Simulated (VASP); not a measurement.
# Mg12O11 (a cell with a defect) in VASP: further runs

Aim: see how the results for Mg12O11 (a cell with a defect) move with the level of theory and the settings. Levels: r2SCAN, PBEsol. Tasks: single point.

Program: VASP 6.6.1. These are calculated values, not measurements. Logs are shortened: lines on timing, memory, paths and dates and some standing lists are left out, and cuts for length are marked.

## (1) The cell of the first run

The cell holds a defect, 23 atoms: a = 5.960 Å, b = 5.960 Å, c = 8.940 Å, α = 60.00°, β = 60.00°, γ = 60.00°.

## (2) Single point, r2SCAN

Input file POSCAR:

```
Mg12O11
1.0
    0.0000000000      4.2144040000      4.2144040000
    4.2144040000      0.0000000000      4.2144040000
    6.3216060000      6.3216060000      0.0000000000
O Mg
11 12
Direct
    0.7490000000      0.2501610000      0.1664650000
    0.7488010000      0.2500390000      0.8336390000
    0.2503770000      0.7516520000      0.1664270000
    0.7487940000      0.2501820000      0.5000970000
    0.2473320000      0.7486430000      0.8337140000
    0.2489470000      0.2501010000      0.5000650000
    0.7496530000      0.7507460000      0.1657110000
    0.7478600000      0.7496800000      0.8344000000
    0.2492200000      0.2512220000      0.1657350000
    0.2482880000      0.2493290000      0.8343710000
    0.7489310000      0.7501000000      0.5000180000
    0.9990820000      0.9999090000      0.0000650000
    0.9968920000      0.0015420000      0.6689790000
    0.5008300000      0.4987480000      0.3311200000
    0.9975470000      0.0020180000      0.3311540000
    0.4985420000      0.5004630000      0.0000460000
    0.5002360000      0.4982110000      0.6689780000
    0.9994510000      0.5008350000      0.9989820000
    0.5001270000      0.0013250000      0.3325290000
    0.9976410000      0.4989500000      0.6675690000
    0.4981530000      0.9995340000      0.0011150000
    0.9988500000      0.5001340000      0.3338230000
    0.4988110000      0.0002050000      0.6662900000
```

Input file INCAR.step1:

```
SYSTEM = Mg12O11
ALGO     = Normal         ! electronic algorithm
EDIFF    = 1E-5           ! SCF threshold, eV
ENCUT    = 580            ! plane-wave cutoff, eV
GGA      = PE             ! functional
GGA_COMPAT= .False.      
ISMEAR   = -1             ! smearing method
ISYM     = 0            
LASPH    = .True.         ! aspherical terms in the spheres
LCHARG   = .False.        ! write CHGCAR
LREAL    = .False.        ! projectors in reciprocal space
LWAVE    = .True.         ! write WAVECAR
NBANDS   = 62             ! bands
NELM     = 120            ! most SCF steps
PREC     = Accurate       ! precision mode
SIGMA    = 0.05           ! smearing width, eV
```

Input file INCAR.step2:

```
SYSTEM = Mg12O11
ALGO     = Normal         ! electronic algorithm
EDIFF    = 1E-6           ! SCF threshold, eV
ENCUT    = 580            ! plane-wave cutoff, eV
GGA_COMPAT= .False.      
ISIF     = 2              ! what is computed and relaxed
ISMEAR   = -1             ! smearing method
ISTART   = 1            
ISYM     = 0            
LASPH    = .True.         ! aspherical terms in the spheres
LCHARG   = .False.        ! write CHGCAR
LMIXTAU  = .True.       
LREAL    = .False.        ! projectors in reciprocal space
LWAVE    = .False.        ! write WAVECAR
METAGGA  = R2SCAN         ! meta-GGA
NBANDS   = 62             ! bands
NELM     = 120            ! most SCF steps
PREC     = Accurate       ! precision mode
SIGMA    = 0.05           ! smearing width, eV
```

Input file KPOINTS:

```
Automatic mesh
0
Gamma
  1 1 1
  0.25 0.25 0.25
```

Potentials or basis: VASP PAW PBE potentials, release 64 (O, Mg).

The run is started by

```sh
$ cat potpaw_PBE.64/O/POTCAR potpaw_PBE.64/Mg/POTCAR > POTCAR
$ cp INCAR.step1 INCAR
$ mpirun -np 1 vasp_std > vasp.out
$ cp INCAR.step2 INCAR
$ mpirun -np 1 vasp_std > vasp.out
```

OUTCAR:

```text
SYSTEM = Mg12O11
   EDIFF = 1E-6
   ENCUT = 580
   ISIF = 2
   ISMEAR = -1
   ISTART = 1
   ISYM = 0
   LASPH = .True.
   LREAL = .False.
   METAGGA = R2SCAN
   NELM = 120
   PREC = Accurate

 ion  position               nearest neighbor table
   1  0.749  0.250  0.166-  14 2.09  15 2.09  19 2.10  12 2.11  16 2.11  18 2.11
   2  0.749  0.250  0.834-  13 2.09  17 2.09  20 2.10  12 2.11  16 2.11  21 2.11
   3  0.250  0.752  0.166-  21 2.09  15 2.10  14 2.10  16 2.11  12 2.11  22 2.12
   4  0.749  0.250  0.500-  23 2.11  22 2.11  17 2.11  13 2.11  14 2.11  15 2.11
   5  0.247  0.749  0.834-  18 2.09  17 2.10  13 2.10  16 2.11  12 2.11  23 2.12
   6  0.249  0.250  0.500-  23 2.10  22 2.10  19 2.11  20 2.11  14 2.11  13 2.11
   7  0.750  0.751  0.166-  21 2.10  12 2.10  18 2.11  19 2.11  14 2.11  22 2.11
   8  0.748  0.750  0.834-  18 2.10  16 2.10  21 2.11  13 2.11  20 2.11  23 2.11
   9  0.249  0.251  0.166-  16 2.10  21 2.10  18 2.11  15 2.11  22 2.11  19 2.11
  10  0.248  0.249  0.834-  18 2.10  12 2.10  21 2.11  17 2.11  20 2.11  23 2.11
  11  0.749  0.750  0.500-  22 2.10  23 2.11  20 2.11  19 2.11  15 2.11  17 2.11
  12  0.999  1.000  0.000-   7 2.10  10 2.10   1 2.11   2 2.11   5 2.11   3 2.11  13 2.96  15 2.96
                            19 2.97  20 2.97  16 2.98  21 2.98  18 2.98  23 2.98  22 2.98  18 2.98
  13  0.997  0.002  0.669-   2 2.09   5 2.10   6 2.11   8 2.11   4 2.11  17 2.96  20 2.96  12 2.96
                            18 2.97  21 2.97  23 2.98  22 2.98  23 2.98  20 3.00  17 3.00  19 3.00
  14  0.501  0.499  0.331-   1 2.09   3 2.10   6 2.11   7 2.11   4 2.11  19 2.96  15 2.96  16 2.96
                            21 2.97  18 2.97  22 2.98  23 2.98  22 2.98  15 3.00  19 3.00  20 3.00
  15  0.998  0.002  0.331-   1 2.09   3 2.10  11 2.11   9 2.11   4 2.11  14 2.96  19 2.96  12 2.96
                            21 2.97  18 2.97  22 2.98  23 2.98  22 2.98  19 3.00  14 3.00  20 3.00
  16  0.499  0.500  0.000-   8 2.10   9 2.10   2 2.11   1 2.11   5 2.11   3 2.11  17 2.96  14 2.96
                            20 2.97  19 2.97  12 2.98  21 2.98  18 2.98  22 2.98  23 2.98  18 2.98
  17  0.500  0.498  0.669-   2 2.09   5 2.10  11 2.11  10 2.11   4 2.11  13 2.96  20 2.96  16 2.96
                            18 2.97  21 2.97  23 2.98  22 2.98  23 2.98  20 3.00  13 3.00  19 3.00
  18  0.999  0.501  0.999-   5 2.09  10 2.10   8 2.10   9 2.11   7 2.11   1 2.11  13 2.97  17 2.97
                            14 2.97  15 2.97  20 2.97  12 2.98  16 2.98  21 2.98  21 2.98  16 2.98
  19  0.500  0.001  0.333-   1 2.10  11 2.11   6 2.11   7 2.11   9 2.11  14 2.96  15 2.96  12 2.97
                            16 2.97  21 2.97  23 2.98  22 2.98  22 2.98  15 3.00  14 3.00  17 3.00
  20  0.998  0.499  0.668-   2 2.10  11 2.11   6 2.11  10 2.11   8 2.11  17 2.96  13 2.96  12 2.97
                            16 2.97  18 2.97  22 2.98  23 2.98  23 2.98  13 3.00  17 3.00  15 3.00
  21  0.498  1.000  0.001-   3 2.09   7 2.10   9 2.10   8 2.11  10 2.11   2 2.11  15 2.97  14 2.97
                            17 2.97  13 2.97  19 2.97  12 2.98  16 2.98  18 2.98  18 2.98  16 2.98
  22  0.999  0.500  0.334-  11 2.10   6 2.10   4 2.11   9 2.11   7 2.11   3 2.12  15 2.98  14 2.98
                            20 2.98  19 2.98  19 2.98  16 2.98  12 2.98  13 2.98  17 2.98  14 2.98
  23  0.499  0.000  0.666-   6 2.10  11 2.11   4 2.11   8 2.11  10 2.11   5 2.12  13 2.98  17 2.98
                            19 2.98  20 2.98  20 2.98  16 2.98  12 2.98  14 2.98  15 2.98  17 2.98

IMPORTANT INFORMATION: All symmetrisations will be switched off!
NOSYMM: (Re-)initialisation of all symmetry stuff for point group C_1.

----------------------------------------------------------------------------------------

                                     Primitive cell

  volume of cell :     224.5586

  direct lattice vectors                    reciprocal lattice vectors
     0.000000000  4.214404000  4.214404000    -0.118640738  0.118640738  0.118640738
     4.214404000  0.000000000  4.214404000     0.118640738 -0.118640738  0.118640738
     6.321606000  6.321606000  0.000000000     0.079093825  0.079093825 -0.079093825

  length of vectors
     5.960067294  5.960067294  8.940100941     0.205491786  0.205491786  0.136994524

  position of ions in fractional coordinates (direct lattice)
     0.749000000  0.250161000  0.166465000
     0.748801000  0.250039000  0.833639000
     0.250377000  0.751652000  0.166427000
     0.748794000  0.250182000  0.500097000
     0.247332000  0.748643000  0.833714000
     0.248947000  0.250101000  0.500065000
[... 15 lines left out ...]
     0.998850000  0.500134000  0.333823000
     0.498811000  0.000205000  0.666290000

  ion indices of the primitive-cell ions
   primitive index   ion index
                 1           1
                 2           2
                 3           3
                 4           4
                 5           5
                 6           6
[... 15 lines left out ...]
                22          22
                23          23

----------------------------------------------------------------------------------------

 KPOINTS: Automatic mesh

Automatic generation of k-mesh.
 Grid dimensions read from file:
 generate k-points for:    1    1    1

 Generating k-lattice:

  Cartesian coordinates                     Fractional coordinates (reciprocal lattice)
    -0.118640738  0.118640738  0.118640738     1.000000000  0.000000000  0.000000000
     0.118640738 -0.118640738  0.118640738     0.000000000  1.000000000  0.000000000
     0.079093825  0.079093825 -0.079093825     0.000000000  0.000000000  1.000000000

  Length of vectors
     0.205491786  0.205491786  0.136994524

  Shift w.r.t. Gamma in fractional coordinates (k-lattice)
     0.250000000  0.250000000  0.250000000

 Subroutine IBZKPT returns following result:
 ===========================================

 Found      1 irreducible k-points:

 Following reciprocal coordinates:
            Coordinates               Weight
  0.250000  0.250000  0.250000      2.000000
   k-points           NKPTS =      1   k-points in BZ     NKDIM =      1   number of bands    NBANDS=     62
   number of dos      NEDOS =    301   number of ions     NIONS =     23
   total plane-waves  NPLWV = 161280
   dimension x,y,z NGX =    48 NGY =   48 NGZ =   70
   dimension x,y,z NGXF=    96 NGYF=   96 NGZF=  140
   ions per type =              11  12
   NGX,Y,Z   is equivalent  to a cutoff of  13.39, 13.39, 13.02 a.u.
   NGXF,Y,Z  is equivalent  to a cutoff of  26.78, 26.78, 26.03 a.u.
 SYSTEM =  Mg12O11
   PREC   = accura    normal or accurate (medium, high low for compatibility)
   ISTART =      1    job   : 0-new  1-cont  2-samecut
   ICHARG =      0    charge: 1-file 2-atom 10-const
   ISPIN  =      1    spin polarized calculation?
   LNONCOLLINEAR =      F non collinear calculations
   LSORBIT =      F    spin-orbit coupling
   LASPH  =      T    aspherical Exc in radial PAW
   ENCUT  =  580.0 eV  42.63 Ry    6.53 a.u.  11.70 11.70 17.56*2*pi/ulx,y,z
   NELM   =    120;   NELMIN=  2; NELMDL=  0     # of ELM steps
   EDIFF  = 0.1E-05   stopping-criterion for ELM
   LREAL  =      F    real-space projection
   EDIFFG = 0.1E-04   stopping-criterion for IOM
   NSW    =      0    number of steps for IOM
   IBRION =     -1    ionic relax: 0-MD 1-quasi-New 2-CG
   NFREE  =      0    steps in history (QN), initial steepest desc. (CG)
   ISIF   =      2    stress and relaxation
   ISYM   =      0    0-nonsym 1-usesym 2-fastsym
   POTIM  = 0.5000    time-step for ionic-motion
   TEBEG  =    0.0;   TEEND  =   0.0 temperature during run
   PSTRESS=    0.0 pullay stress
   NELECT =      90.0000    total number of electrons
   NUPDOWN=      -1.0000    fix difference up-down
   EMIN   =  10.00;   EMAX   =-10.00  energy-range for DOS
   EFERMI =   0.00;   METHOD = LEGACY
   ISMEAR =    -1;   SIGMA  =   0.05  broadening in eV -4-tet -1-fermi 0-gaus
   EFERMI_NEDOS =   21; number of points for ismear=-14 and -15
   IALGO  =     38    algorithm
   IMIX   =      4    mixing-type and parameters
     AMIX     =   0.40;   BMIX     =  1.00
     AMIX_MAG =   1.60;   BMIX_MAG =  1.00
  volume/ion in A,a.u.               =       9.76        65.89
  Fermi-wavevector in a.u.,A,eV,Ry     =   1.207014  2.280926 19.822104  1.456884
  Thomas-Fermi vector in A             =   2.342665
   LORBIT       =      0    0 simple, 1 ext, 2 COOP (PROOUT), +10 PAW based schemes
   METAGGA = R2SCAN    functional components
   LHFCALC =     F    Hartree Fock is set to
   AEXX    =    0.0000 exact exchange contribution
   IVDW    =     0    specifies the selected vdW correction
   LEPSILON=     F    determine dielectric tensor
   LRPA    =     F    only Hartree local field effects (RPA)
 non-spin polarized calculation
  energy-cutoff  :      580.00
  volume of cell :      224.56
 maximum number of plane-waves:      7134
 NGX is ok and might be reduce to    48
   NGX = 23   NGY = 23   NGZ = 35

 number of electron      90.0000014 magnetization

 Free energy of the ion-electron system (eV)
  ---------------------------------------------------
  ext. energy  EPLUGINS =         0.00000000
  ---------------------------------------------------
  free energy    TOTEN  =      -179.89294517 eV

  energy without entropy =     -179.89294517  energy(sigma->0) =     -179.89294517

 E-fermi :   6.1360     XC(G=0): -11.4187

 val. band max:        4.9331995435   @ k =   0.2500   0.2500   0.2500
 cond. band min:       9.4668440256   @ k =   0.2500   0.2500   0.2500
 fundamental gap:      4.5336444821
 Fermi energy:         6.1360093471

 k-point     1 :       0.2500    0.2500    0.2500
  band No.  band energies     occupation
      1     -15.4374      2.00000
      2     -14.6928      2.00000
      3     -14.6496      2.00000
      4     -14.6315      2.00000
      5     -14.4077      2.00000
      6     -14.3645      2.00000
[... 49 lines left out ...]
     56      13.5155      0.00000
     57      13.8305      0.00000
 [bands above 57 left out]

------------------------ aborting loop because EDIFF is reached ----------------------------------------

  FORCE on cell =-STRESS in cart. coord.  units (eV):
  Direction    XX          YY          ZZ          XY          YZ          ZX
  --------------------------------------------------------------------------------------
  -------------------------------------------------------------------------------------
  Total        0.9123249      0.9099644     -2.0764904     -3.5059975     -0.1532076     -0.1538321
  in kB        6.5092408      6.4923993    -14.8153108    -25.0145349     -1.0931034     -1.0975590
  external PRESSURE =      -0.6045569 kB  Pullay stress =       0.0000000 kB

 VOLUME and BASIS-vectors are now :
 -----------------------------------------------------------------------------
  energy-cutoff  :      580.00
  volume of cell :      224.56
      direct lattice vectors                 reciprocal lattice vectors
     0.000000000  4.214404000  4.214404000    -0.118640738  0.118640738  0.118640738
     4.214404000  0.000000000  4.214404000     0.118640738 -0.118640738  0.118640738
     6.321606000  6.321606000  0.000000000     0.079093825  0.079093825 -0.079093825

 POSITION                                       TOTAL-FORCE (eV/Angst)
 -----------------------------------------------------------------------------------
      2.10661      4.20891      4.21087        -0.001592     -0.007159      0.000575
      6.32370      8.42569      4.20952         0.007843      0.002832      0.000474
      4.21985      2.10728      4.22296        -0.020856     -0.022806     -0.009293
      4.21578      6.31714      4.21009        -0.003712     -0.000298      0.001880
      8.42550      6.31277      4.19744         0.020567      0.018314      0.010653
      4.21524      4.21038      2.10319         0.001017     -0.002931     -0.000690
[... 15 lines left out ...]
      4.21806      6.31985      6.31732         0.008169      0.006937     -0.018624
      4.21289      6.31421      2.10306        -0.009655     -0.006529      0.016331
 -----------------------------------------------------------------------------------
    total drift:                               -0.001181      0.002970     -0.036273

  FREE ENERGIE OF THE ION-ELECTRON SYSTEM (eV)
  ---------------------------------------------------
  free  energy   TOTEN  =      -179.8929451702 eV

  energy  without entropy=     -179.8929451701  energy(sigma->0) =     -179.89294517
```

Run time: 9.7 min. Hardware: 1 thread of Intel Xeon 8259CL, shared host; peak memory 0.42 GiB.

What came out:

```yaml
Free_energy: -179.8929 eV
Pressure: -0.1 GPa
Largest_force: 0.035 eV/Å
```

Forces on the atoms (eV/Å):
```
O   -0.002 -0.007  0.001
O    0.008  0.003  0.000
O   -0.021 -0.023 -0.009
O   -0.004  0.000  0.002
O    0.021  0.018  0.011
O    0.001 -0.003 -0.001
O   -0.020  0.011  0.027
O    0.016 -0.008 -0.025
O    0.001 -0.012  0.027
O   -0.009  0.020 -0.027
O    0.004  0.001 -0.001
Mg   0.000  0.000  0.000
Mg   0.021 -0.017 -0.001
Mg  -0.021  0.014 -0.001
Mg   0.019 -0.023  0.000
Mg  -0.002  0.005 -0.001
Mg  -0.015  0.021 -0.001
Mg  -0.001  0.002  0.004
Mg   0.005 -0.001  0.017
Mg  -0.003 -0.004 -0.017
Mg   0.002  0.003 -0.003
Mg   0.008  0.007 -0.019
Mg  -0.010 -0.007  0.016
```

Caveat: the k points lie up to 1.29 Å⁻¹ apart; the PAW data sets were made with another functional, which shifts forces and pressure a little.

(Continued in part 2 of 3.)
